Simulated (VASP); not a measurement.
A convergence study with VASP on NbN (rock salt): one setting is varied, all else stays as given below, so the limit is that of these other settings. The cell's lengths are 1 % over those of the tabulated start and one atom is moved, so it is off equilibrium.

```xyz
2
Lattice="0.0000 2.2170 2.2170 2.2170 0.0000 2.2170 2.2170 2.2170 0.0000" Properties=species:S:1:pos:R:3 pbc="T T T"
Nb     0.0000     0.0000     0.0000
N      2.2775     2.2170     2.2170
```

Method: PBE GGA, VASP's PBE PAW potentials (set 64) (plane waves; VASP 6.6.1). The tightest run used: 1000 eV cut-off, 16×16×16 Γ-centred mesh, first-order Methfessel-Paxton smearing of 0.10 eV, potentials Nb_sv N.

The reference is ENCUT = 1000, which took about 90 core-seconds. Times come from single runs on busy shared machines, so they are rough: good to a factor of about 2.

Problem. Of the settings ENCUT = 250; ENCUT = 300; ENCUT = 350; ENCUT = 400; ENCUT = 450; ENCUT = 500; ENCUT = 550; ENCUT = 600; ENCUT = 650; ENCUT = 700; ENCUT = 750; ENCUT = 800; ENCUT = 850; ENCUT = 1000, which is the lowest that keeps the difference from the reference in the stress, largest component (GPa) within 0.5 from there on, and what does it cost?

Solution. ENCUT = 500; its cost over the reference is about 1/2.
```csv
setting,"difference in the stress, largest component (GPa)",cost over the reference
ENCUT = 250,50.76,about 1/6
ENCUT = 300,19.87,about 1/3
ENCUT = 350,9.14,about 1/3
ENCUT = 400,3.67,about 1/3
ENCUT = 450,0.92,within a factor of 2
ENCUT = 500,0.17,about 1/2
ENCUT = 550,0.13,about 1/2
ENCUT = 600,0.24,within a factor of 2
ENCUT = 650,0.28,within a factor of 2
ENCUT = 700,0.25,within a factor of 2
ENCUT = 750,0.18,within a factor of 2
ENCUT = 800,0.10,within a factor of 2
ENCUT = 850,0.05,within a factor of 2
ENCUT = 1000,0.00,reference
```

Left out are rungs that failed or repeat a setting and relaxations that didn't move; long series are thinned to 24 rows.

The compound is NbN in the rock salt structure, the cubic δ form, which competes with hexagonal ones. The cell was not relaxed at this level, it is distorted from the ideal structure. VASP warned that the highest band is occupied, so more bands are needed.
